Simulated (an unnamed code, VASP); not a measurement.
# Cross-check of WS2 between VASP and the unnamed code, part 3 of 3

Wanted: the spread between two codes on one cell, functional and k mesh. The cell is taken from a series of runs on this material, whose earlier steps may have relaxed, scaled, displaced or heated it; both programs get it as it stands.

VASP 6.6.1 and the unnamed code.

So far: Starting point; the unnamed code: zone-centre phonons, PBEsol, pair 1; VASP: zone-centre phonons, PBEsol, pair 1; Comparison.

**5. VASP: zone-centre phonons, PBEsol, pair 2**

Level of this step: PBEsol, no spin polarisation; plane waves and PAW (W, S) (VASP).

Second derivatives magnify differences that forces hide, and they need a tight electronic threshold.

Input file INCAR:

```
SYSTEM = WS2
PREC = Accurate
ENCUT = 600
EDIFF = 1E-08
NELM = 120
ISMEAR = 1
SIGMA = 0.2
LREAL = .FALSE.
ALGO = Normal
GGA = PS
NBANDS = 15
LASPH = .TRUE.
LORBIT = 11
LWAVE = .FALSE.
LCHARG = .FALSE.
ISIF = 2
IBRION = 8
GGA_COMPAT = .FALSE.
NELMDL = -8
KPAR = 2
```

Input file POSCAR:

```
WS2
1.0
    3.1443413190      0.0000000000      0.0000000000
   -1.5721706595      2.8320026389      0.0000000000
    0.0000000000      0.0000000000     29.5040000000
W S
1 2
Direct
    0.0000000000      0.0000000000      0.3389370933
    0.3285205733      0.6570411466      0.3916463449
    0.6714794267      0.3429588534      0.2862278417
```

Input file KPOINTS:

```
Automatic mesh
0
Gamma
15 15 1
0 0 0
```

The projector-augmented-wave data sets are W and S (PBE family, release 64).

Launch:

```
$ mpirun -np 2 vasp_std
```

Numbers of over 12 decimals in the logs are rounded to 6 here.

What it wrote:

```text
[banner, memory and clock lines left out]
running    2 mpi-ranks, on    1 nodes
[...]
[... a notice as in an earlier step ...]

 LDA part: xc-table for (Slater+PW92), standard interpolation
 POSCAR, INCAR and KPOINTS ok, starting setup
[...]
entering main loop
       N       E                     dE             d eps       ncg     rms          rms(c)
DAV:   1     0.143025628820E+03    0.14303E+03   -0.61142E+03  1920   0.945E+02
DAV:   2    -0.661694765667E+01   -0.14964E+03   -0.14081E+03  3399   0.167E+02
DAV:   3    -0.254427013059E+02   -0.18826E+02   -0.18642E+02  2711   0.734E+01
DAV:   4    -0.258452938082E+02   -0.40259E+00   -0.40119E+00  2603   0.135E+01
[...]
DAV:  29    -0.243500321666E+02   -0.20309E-07    0.76945E-10  1856   0.492E-05    0.473E-05
DAV:  30    -0.243500321844E+02   -0.17849E-07    0.74965E-10  1674   0.512E-05    0.172E-05
DAV:  31    -0.243500321878E+02   -0.33795E-08    0.84378E-10  1744   0.302E-05
   1 F= -.24350032E+02 E0= -.24350449E+02  d E =0.125020E-02
[...]
RMM:  15    -0.948228839599E-01   -0.31097E-07   -0.14631E-08  3613   0.178E-05    0.199E-06
RMM:  16    -0.948228951569E-01   -0.11197E-07   -0.40101E-10  3480   0.107E-05    0.134E-06
RMM:  17    -0.948228934108E-01    0.17461E-08   -0.69233E-09  3355   0.110E-05    0.775E-07
 first order change of Fermi-energy   0.30783E-01
 force on displaced ion       2 direction 2 :  -0.000  -6.476   0.284
 Linear response progress:
  Degree of freedom:   6/  6
       N       E                     dE             d eps       ncg     rms          rms(c)
RMM:   1    -0.159197998306E+00   -0.15920E+00    0.20701E-02  4634   0.217E+00
RMM:   2    -0.156215855505E+00    0.29821E-02   -0.34894E-03  3116   0.439E-01    0.343E-01
RMM:   3    -0.156210955034E+00    0.49005E-05   -0.44665E-04  3250   0.126E-01    0.243E-01
RMM:   4    -0.156437018018E+00   -0.22606E-03   -0.35687E-04  3217   0.898E-02    0.616E-02
[...]
RMM:  16    -0.156361380818E+00    0.14849E-07    0.86713E-09  3747   0.252E-05    0.221E-06
RMM:  17    -0.156361366674E+00    0.14145E-07   -0.72409E-08  3634   0.160E-05    0.139E-06
RMM:  18    -0.156361364233E+00    0.24408E-08   -0.70708E-08  3243   0.126E-05    0.102E-06
 first order change of Fermi-energy  -0.39444E+00
 force on displaced ion       2 direction 3 :   0.000   0.271 -14.617
 Linear response finished
```

From OUTCAR (step 5):

```text
  Total       -0.0228519     -2.2341005     -0.0781182      0.0000000      0.0080588      0.0000000
  in kB       -0.1393572    -13.6241385     -0.4763853      0.0000000      0.0491448      0.0000000
  external PRESSURE =      -4.7466270 kB  Pullay stress =       0.0000000 kB

 POSITION                                       TOTAL-FORCE (eV/Angst)
 -----------------------------------------------------------------------------------
      0.00000      0.00000     10.00000         0.000000      0.000000      0.000000
     -0.00000      1.86074     11.55513         0.000000      0.002506     -0.022531
      1.57217      0.97126      8.44487         0.000000     -0.002506      0.022531
 -----------------------------------------------------------------------------------
    total drift:                               -0.000000     -0.000001      0.000017

[... 1 part as in an earlier step ...]

[... 1 further part left out ...]
```

**6. The unnamed code: zone-centre phonons, PBEsol, pair 2**

The same cell, functional, mesh and smearing now go to the unnamed code, which takes its cutoff from its data sets.

The cell is taken from a series of runs on this material, whose earlier steps may have relaxed, scaled, displaced or heated it; both programs get it as it stands.

Input file input.yaml:

```yaml
crystal:
  lattice:
    - [3.144341319, 0.0, 0.0]
    - [-1.5721706595, 2.8320026389, 0.0]
    - [0.0, 0.0, 29.504]
  atoms:
    - { symbol: W, position: [0.0, 0.0, 0.3389370933] }
    - { symbol: S, position: [0.3285205733, 0.6570411466, 0.3916463449] }
    - { symbol: S, position: [0.6714794267, 0.3429588534, 0.2862278417] }
  periodic: [true, true, false]
kpoints:
  mp_grid: { grid: [15, 15, 1] }
hamiltonian:
  xc: pbesol
  pseudopotentials: { kind: paw, paw: { folder: soft_1 }, xc_functional: pbe }
scf:
  occupations: { method: methfessel_paxton, width: 0.2 }
output:
  eigenvalues: true
phonons:
  method: dfpt
```

Launch:

```
$ dft run input.yaml --threads 4 --pin off --max-ram 16384MiB --backend cpu --events-out ev --progress --plain --runs-dir out
```

What it wrote:

```text
[...]
Crystal: 3 atoms, lattice volume = 262.727 Å³
Basis set: ecut = 420 eV, 5179 PW (Γ), exchange–correlation on 48×48×400 points (8 copies of the dense FFT grid, shifted against one another)
Bands: 17, of which v1, the nominal top of the filled ones, is band 13 counted from 1 (12 counted from 0)
Symmetry: 4 space group operations
[...]
k-point 2: bands = [... 9 lower, -7.8894, -7.4733, -6.5066, -6.0538, -4.6873, -4.3592, -2.1803, -1.4573]
  k-point 63: bands = [... 9 lower, -9.4826, -9.1607, -8.0711, -5.2618, -4.6535, -2.5588, -2.4751, -0.2478]
[...]
ASR residual: 3.532e-5 → 0.000e0 eV/Å²; symmetrization residual: 1.347e-5 eV/Å²
[...]
ASR residual per site (eV/Å²): 3.53e-5 3.88e-6 9.73e-6
  Γ frequencies (cm⁻¹): 0.00 0.00 0.00 207.34 241.62 271.53 274.71 369.72 379.61
[...]
[key lines of the parts left out:]
SCF converged after 11 iterations
Free energy (F): -12029.116434 eV
Fermi energy:    -4.887051 eV
```

The job ended after 82 s (4 threads of Arm Neoverse V1, shared host; peak memory 1.3 GiB).

**7. Comparison**

What differs besides the data sets and the points named for the pairs above, as far as they apply: the data sets hold 26 valence electrons in the unnamed code (on its PAW soft_1 files) and 18 in VASP. Total energies have different zeros and are not compared.

Both answers:

| quantity | unnamed code | VASP | difference |
| --- | --- | --- | --- |
| optical mode 1 (cm⁻¹) | 207.3 | 216.7 | -4.32 % |
| optical mode 2 (cm⁻¹) | 241.6 | 242.4 | -0.32 % |
| optical mode 3 (cm⁻¹) | 271.5 | 273.4 | -0.70 % |
| optical mode 4 (cm⁻¹) | 274.7 | 277.9 | -1.14 % |
| optical mode 5 (cm⁻¹) | 369.7 | 374.3 | -1.23 % |
| optical mode 6 (cm⁻¹) | 379.6 | 381.7 | -0.55 % |

Modes are paired by rising frequency, not by their patterns, so a pair may set unlike modes beside each other; they are those without the splitting of longitudinal modes. Where the cell holds vacuum, a pressure given here is an average over it and none of the material.

**8. Outcome**

* r.m.s. difference of the optical zone-centre modes, each program's sorted by frequency (zone-centre phonons, PBEsol, pair 1): 2.5 cm⁻¹
* difference in optical mode 5 (zone-centre phonons, PBEsol, pair 1): -1.2 %
* r.m.s. difference of the optical zone-centre modes, each program's sorted by frequency (zone-centre phonons, PBEsol, pair 2): 4.6 cm⁻¹
* difference in optical mode 1 (zone-centre phonons, PBEsol, pair 2): -4.3 %

The r.m.s. difference of the optical zone-centre modes, each program's sorted by frequency is 2.5 cm⁻¹ (zone-centre phonons, PBEsol, pair 1). The data sets hold unlike numbers of valence electrons (26 in the unnamed code and 18 in VASP), so part of the differences may come from the potentials. Among the rows given in per cent, the largest difference of the zone-centre phonons, PBEsol, pair 1 pair is in optical mode 5, -1.2 %. Among the rows given in per cent, the largest difference of the zone-centre phonons, PBEsol, pair 2 pair is in optical mode 1, -4.3 %. Such differences can come from data sets, numerical settings and the points named under the comparisons, not from the functional's error against experiment.

[Lines on the potential files, build, host, timing and source positions are cut from VASP's logs without a mark.]

[Logs are printed without paths, hosts, clocks, repeated set-up lines and the standing remarks that a program may print on its own settings, such as how far it seeks lower states.]

[Hosts, paths, dates, database ids (printed as entryN), source tags and the programs' standing remarks are cut or masked in the printed files.]

[VASP runs that did not converge can be left out without a line of their own.]
